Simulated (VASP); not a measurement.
# RbAgBr2 (alpha-NaFeO2 type (invented)) in VASP: further runs

RbAgBr2 (alpha-NaFeO2 type (invented)) is run at these levels: LDA; tasks: relaxation of the atoms, single point.

Everything below comes from runs of VASP 6.6.1. Logs are shortened: lines on timing, memory, paths and dates and some standing lists are left out, and cuts for length are marked.

**1. The cell of the first run**

It takes space group C2/m (No. 12, monoclinic). The conventional cell has a = 7.427 Å, b = 4.309 Å, c = 7.451 Å, α = 90.00°, β = 109.41°, γ = 90.00°. Rb (site symmetry 2/m) has 6 Br at 3.27 Å and 6 Rb at 4.29 to 4.31 Å and 6 Ag at 4.30 Å within 4.4 Å. Ag (site symmetry 2/m) has 6 Br at 2.84 Å within 3.7 Å. Br (site symmetry m) has 3 Ag at 2.84 Å and 3 Rb at 3.27 Å and 3 Br at 3.71 to 3.72 Å within 3.8 Å.

**2. Relaxation of the atoms, LDA (strain xx of +0.005)**

INCAR

```
SYSTEM = RbAgBr2
ALGO     = Normal         ! electronic algorithm
EDIFF    = 1E-6           ! SCF threshold, eV
EDIFFG   = -0.002         ! ionic threshold
ENCUT    = 520            ! plane-wave cutoff, eV
GGA      = CA             ! functional
IBRION   = 2              ! ionic algorithm
ISIF     = 2              ! what is computed and relaxed
ISMEAR   = 0              ! smearing method
KPAR     = 4            
LASPH    = .True.         ! aspherical terms in the spheres
LCHARG   = .False.        ! write CHGCAR
LREAL    = .False.        ! projectors in reciprocal space
LWAVE    = .False.        ! write WAVECAR
NELM     = 80             ! most SCF steps
NSW      = 50             ! ionic steps
PREC     = Accurate       ! precision mode
SIGMA    = 0.01           ! smearing width, eV
```

KPOINTS

```
k-points
0
Gamma
  6 6 6
  0 0 0
```

POSCAR

```
RbAgBr2
1.0
    2.1546685298      1.2378094087      7.0274466578
   -2.1546685298      1.2378094087      7.0274466578
    0.0000000000     -2.4756188173      7.0274466578
Rb Ag Br
1 1 2
Direct
    1.0000000000      0.0000000000      0.0000000000
    0.5000000000      0.5000000000      0.5000000000
    0.2322672203      0.2322672203      0.2322672203
    0.7677327797      0.7677327797      0.7677327797
```

Potentials or basis: VASP PAW LDA potentials, release 64 (Rb_sv, Ag, Br).

Run with:

```bash
cat potpaw_LDA.64/Rb_sv/POTCAR potpaw_LDA.64/Ag/POTCAR potpaw_LDA.64/Br/POTCAR > POTCAR
mpirun -np 4 vasp_std > vasp.out
```

OUTCAR:

```text
SYSTEM = RbAgBr2
   EDIFF = 1E-6
   EDIFFG = -0.002
   ENCUT = 520
   GGA = CA
   IBRION = 2
   ISIF = 2
   ISMEAR = 0
   LASPH = .True.
   LREAL = .False.
   NELM = 80
   NSW = 50
   PREC = Accurate

 ion  position               nearest neighbor table
   1  0.000  0.000  0.000-   4 3.27   3 3.27   4 3.27   4 3.27   3 3.27   3 3.27   2 4.30   2 4.30
                             2 4.30   2 4.30   2 4.30   2 4.30
   2  0.500  0.500  0.500-   3 2.84   4 2.84   3 2.84   3 2.84   4 2.84   4 2.84   1 4.30   1 4.30
                             1 4.30   1 4.30   1 4.30   1 4.30
   3  0.232  0.232  0.232-   2 2.84   2 2.84   2 2.84   1 3.27   1 3.27   1 3.27
   4  0.768  0.768  0.768-   2 2.84   2 2.84   2 2.84   1 3.27   1 3.27   1 3.27

  LATTYP: Found a base centered monoclinic cell.
 ALAT       =     7.4268564520
 B/A-ratio  =     0.5802370205
 C/A-ratio  =     1.0032173580
 COS(beta)  =    -0.3322643201

  Lattice vectors:

 A1 = (   2.1546685298,   3.7134282260,   0.0000000000)
 A2 = (  -2.1546685298,   3.7134282260,   0.0000000000)
 A3 = (   0.0000000000,  -2.4756188173,   7.0274466578)

Analysis of symmetry for initial positions (statically):
=====================================================================
 Subroutine PRICEL returns:
 Original cell was already a primitive cell.

 Routine SETGRP: Setting up the symmetry group for a
 base centered monoclinic supercell.

 Subroutine GETGRP returns: Found  4 space group operations
 (whereof  4 operations were pure point group operations)
 out of a pool of  4 trial point group operations.

The static configuration has the point symmetry C_2h.

Analysis of symmetry for dynamics (positions and initial velocities):
=====================================================================
 Subroutine PRICEL returns:
 Original cell was already a primitive cell.

 Routine SETGRP: Setting up the symmetry group for a
 base centered monoclinic supercell.

 Subroutine GETGRP returns: Found  4 space group operations
 (whereof  4 operations were pure point group operations)
 out of a pool of  4 trial point group operations.

The dynamic configuration has the point symmetry C_2h.

 Subroutine INISYM returns: Found  4 space group operations
 (whereof  4 operations are pure point group operations),
 and found     1 'primitive' translations

----------------------------------------------------------------------------------------

                                     Primitive cell

  volume of cell :     112.4561

  direct lattice vectors                    reciprocal lattice vectors
     2.154668530  1.237809409  7.027446658     0.232054255  0.134646469  0.047433065
    -2.154668530  1.237809409  7.027446658    -0.232054255  0.134646469  0.047433065
     0.000000000 -2.475618817  7.027446658     0.000000000 -0.269292939  0.047433065

  length of vectors
     7.453842978  7.453842978  7.450751308     0.272449527  0.272449527  0.273438444

  position of ions in fractional coordinates (direct lattice)
     0.000000000  0.000000000  0.000000000
     0.500000000  0.500000000  0.500000000
     0.232267220  0.232267220  0.232267220
     0.767732780  0.767732780  0.767732780

  ion indices of the primitive-cell ions
   primitive index   ion index
                 1           1
                 2           2
                 3           3
                 4           4

----------------------------------------------------------------------------------------

 KPOINTS: k-points

Automatic generation of k-mesh.
 Grid dimensions read from file:
 generate k-points for:    6    6    6

 Generating k-lattice:

  Cartesian coordinates                     Fractional coordinates (reciprocal lattice)
     0.038675709  0.022441078  0.007905511     0.166666667  0.000000000  0.000000000
    -0.038675709  0.022441078  0.007905511     0.000000000  0.166666667  0.000000000
     0.000000000 -0.044882156  0.007905511    -0.000000000 -0.000000000  0.166666667

  Length of vectors
     0.045408254  0.045408254  0.045573074

  Shift w.r.t. Gamma in fractional coordinates (k-lattice)
     0.000000000  0.000000000  0.000000000

 Subroutine IBZKPT returns following result:
 ===========================================

 Found     68 irreducible k-points:

 Following reciprocal coordinates:
            Coordinates               Weight
  0.000000  0.000000  0.000000      1.000000
  0.166667 -0.000000 -0.000000      4.000000
  0.333333 -0.000000 -0.000000      4.000000
  0.500000 -0.000000 -0.000000      2.000000
  0.166667  0.166667  0.000000      2.000000
  0.333333  0.166667 -0.000000      4.000000
[... 16 lines left out ...]
 -0.333333  0.166667  0.166667      4.000000
 -0.166667  0.166667  0.166667      4.000000
 [... further k-points ...]
   k-points           NKPTS =     68   k-points in BZ     NKDIM =     68   number of bands    NBANDS=     21
   number of dos      NEDOS =    301   number of ions     NIONS =      4
   total plane-waves  NPLWV = 175616
   dimension x,y,z NGX =    56 NGY =   56 NGZ =   56
   dimension x,y,z NGXF=   112 NGYF=  112 NGZF=  112
   ions per type =               1   1   2
   NGX,Y,Z   is equivalent  to a cutoff of  12.49, 12.49, 12.50 a.u.
   NGXF,Y,Z  is equivalent  to a cutoff of  24.98, 24.98, 24.99 a.u.
 SYSTEM =  RbAgBr2
   PREC   = accura    normal or accurate (medium, high low for compatibility)
   ISTART =      0    job   : 0-new  1-cont  2-samecut
   ICHARG =      2    charge: 1-file 2-atom 10-const
   ISPIN  =      1    spin polarized calculation?
   LNONCOLLINEAR =      F non collinear calculations
   LSORBIT =      F    spin-orbit coupling
   LASPH  =      T    aspherical Exc in radial PAW
   ENCUT  =  520.0 eV  38.22 Ry    6.18 a.u.  13.86 13.86 13.85*2*pi/ulx,y,z
   NELM   =     80;   NELMIN=  2; NELMDL= -5     # of ELM steps
   EDIFF  = 0.1E-05   stopping-criterion for ELM
   LREAL  =      F    real-space projection
   EDIFFG = -.2E-02   stopping-criterion for IOM
   NSW    =     50    number of steps for IOM
   IBRION =      2    ionic relax: 0-MD 1-quasi-New 2-CG
   NFREE  =      1    steps in history (QN), initial steepest desc. (CG)
   ISIF   =      2    stress and relaxation
   ISYM   =      2    0-nonsym 1-usesym 2-fastsym
   POTIM  = 0.5000    time-step for ionic-motion
   TEBEG  =    0.0;   TEEND  =   0.0 temperature during run
   PSTRESS=    0.0 pullay stress
   NELECT =      34.0000    total number of electrons
   NUPDOWN=      -1.0000    fix difference up-down
   EMIN   =  10.00;   EMAX   =-10.00  energy-range for DOS
   EFERMI =   0.00;   METHOD = LEGACY
   ISMEAR =     0;   SIGMA  =   0.01  broadening in eV -4-tet -1-fermi 0-gaus
   EFERMI_NEDOS =   21; number of points for ismear=-14 and -15
   IALGO  =     38    algorithm
   IMIX   =      4    mixing-type and parameters
     AMIX     =   0.40;   BMIX     =  1.00
     AMIX_MAG =   1.60;   BMIX_MAG =  1.00
  volume/ion in A,a.u.               =      28.11       189.72
  Fermi-wavevector in a.u.,A,eV,Ry     =   1.098770  2.076374 16.426252  1.207295
  Thomas-Fermi vector in A             =   2.235153
   LORBIT       =      0    0 simple, 1 ext, 2 COOP (PROOUT), +10 PAW based schemes
   GGA     = CA    functional components
   LHFCALC =     F    Hartree Fock is set to
   AEXX    =    0.0000 exact exchange contribution
   IVDW    =     0    specifies the selected vdW correction
   LEPSILON=     F    determine dielectric tensor
   LRPA    =     F    only Hartree local field effects (RPA)
 conjugate gradient relaxation of ions
 non-spin polarized calculation
 Gauss-broadening in eV      SIGMA  =   0.01
  energy-cutoff  :      520.00
  volume of cell :      112.46
 maximum number of plane-waves:      3052
   NGX = 27   NGY = 27   NGZ = 27

--------------------------------------- Ionic step        1  -------------------------------------------

 number of electron      33.9999997 magnetization

 Free energy of the ion-electron system (eV)
  ---------------------------------------------------
  ext. energy  EPLUGINS =         0.00000000
  ---------------------------------------------------
  free energy    TOTEN  =       -12.97910461 eV

  energy without entropy =      -12.97910461  energy(sigma->0) =      -12.97910461

------------------------ aborting loop because EDIFF is reached ----------------------------------------

  FORCE on cell =-STRESS in cart. coord.  units (eV):
  Direction    XX          YY          ZZ          XY          YZ          ZX
  --------------------------------------------------------------------------------------
  -------------------------------------------------------------------------------------
  Total       -0.1190231     -0.0522056     -0.0420865      0.0000000     -0.0151671      0.0000000
  in kB       -1.6957385     -0.7437809     -0.5996119      0.0000000     -0.2160879      0.0000000
  external PRESSURE =      -1.0130438 kB  Pullay stress =       0.0000000 kB
[... 251 lines left out ...]
  energy  without entropy=      -12.9791708665  energy(sigma->0) =      -12.97917087

--------------------------------------- Ionic step        8  -------------------------------------------

 number of electron      33.9999997 magnetization

 Free energy of the ion-electron system (eV)
  ---------------------------------------------------
  ext. energy  EPLUGINS =         0.00000000
  ---------------------------------------------------
  free energy    TOTEN  =       -12.97918034 eV

  energy without entropy =      -12.97918034  energy(sigma->0) =      -12.97918034

 E-fermi :   1.6181     XC(G=0):  -9.3069

 val. band max:        1.5704562531   @ k =   0.5000   0.5000   0.5000
 cond. band min:       3.5117248508   @ k =   0.0000   0.0000   0.0000
 fundamental gap:      1.9412685977
 Fermi energy:         1.6181019493

 k-point     1 :       0.0000    0.0000    0.0000
  band No.  band energies     occupation
      1     -24.0256      2.00000
      2     -12.7238      2.00000
      3     -12.3751      2.00000
      4      -8.1230      2.00000
      5      -8.1211      2.00000
      6      -8.0785      2.00000
[... 550 lines left out ...]
      5      -8.1984      2.00000
      6      -8.1912      2.00000
[... 13 lines left out ...]
     20       6.6832      0.00000
     21       8.5965      0.00000

 [... further k-points ...]

------------------------ aborting loop because EDIFF is reached ----------------------------------------

  FORCE on cell =-STRESS in cart. coord.  units (eV):
  Direction    XX          YY          ZZ          XY          YZ          ZX
  --------------------------------------------------------------------------------------
  -------------------------------------------------------------------------------------
  Total       -0.0891961     -0.0558046     -0.0347796      0.0000000     -0.0089589      0.0000000
  in kB       -1.2707887     -0.7950555     -0.4955091      0.0000000     -0.1276387      0.0000000
  external PRESSURE =      -0.8537844 kB  Pullay stress =       0.0000000 kB
[... 19 lines left out ...]
  FREE ENERGIE OF THE ION-ELECTRON SYSTEM (eV)
  ---------------------------------------------------
  free  energy   TOTEN  =       -12.9791803397 eV

  energy  without entropy=      -12.9791803397  energy(sigma->0) =      -12.97918034

 reached required accuracy - stopping structural energy minimisation
```

Wall time 9.2 min (4 MPI ranks of AMD EPYC 7R43 (Zen 3), shared host); peak memory 0.44 GiB.

What came out:

```yaml
Free_energy: -12.9792 eV
Energy_gained_by_relaxing: 0.0 meV/atom
Ionic_steps: 8
Pressure_after_relaxing: -0.1 GPa
Band_gap_on_the_k_mesh: 1.94 eV (least direct gap 2.10 eV)
```

Final structure:
```cif
data_structure
_symmetry_space_group_name_H-M 'P 1'
_symmetry_Int_Tables_number 1
_cell_length_a 7.4538
_cell_length_b 7.4538
_cell_length_c 7.4508
_cell_angle_alpha 33.482
_cell_angle_beta 33.482
_cell_angle_gamma 33.604
_cell_volume 112.46
loop_
_atom_site_label
_atom_site_type_symbol
_atom_site_fract_x
_atom_site_fract_y
_atom_site_fract_z
_atom_site_occupancy
Rb1 Rb 0.00000 0.00000 0.00000 1
Ag1 Ag 0.50000 0.50000 0.50000 1
Br1 Br 0.23282 0.23282 0.23081 1
Br2 Br 0.76718 0.76718 0.76919 1
```

Levels at points of the mesh, in eV from the valence-band top:
| k point | band 14 | band 15 | band 16 | band 17 | band 18 | band 19 | band 20 | band 21 |
| --- | --- | --- | --- | --- | --- | --- | --- | --- |
| (0.00, 0.00, 0.00) | -1.45 | -1.17 | -0.18 | -0.16 | 1.94 | 4.43 | 5.31 | 6.62 |
| (0.50, 0.00, 0.00) | -2.09 | -1.94 | -0.37 | -0.04 | 4.28 | 4.32 | 5.84 | 7.02 |
| (0.50, 0.50, 0.00) | -1.96 | -1.75 | -0.52 | -0.21 | 3.76 | 4.41 | 4.98 | 8.05 |
| (0.00, 0.00, 0.50) | -2.09 | -1.93 | -0.36 | -0.06 | 4.27 | 4.32 | 5.83 | 7.02 |
| (0.50, 0.00, 0.50) | -1.96 | -1.74 | -0.53 | -0.19 | 3.77 | 4.41 | 4.98 | 8.03 |
| (0.50, 0.50, 0.50) | -1.61 | -1.61 | -0.02 | 0.00 | 3.25 | 4.01 | 4.53 | 6.31 |

Caveat: the cell differs from its parent crystal (strain xx of +0.005). A k mesh can miss the band edges.

(Continued in part 2 of 2.)
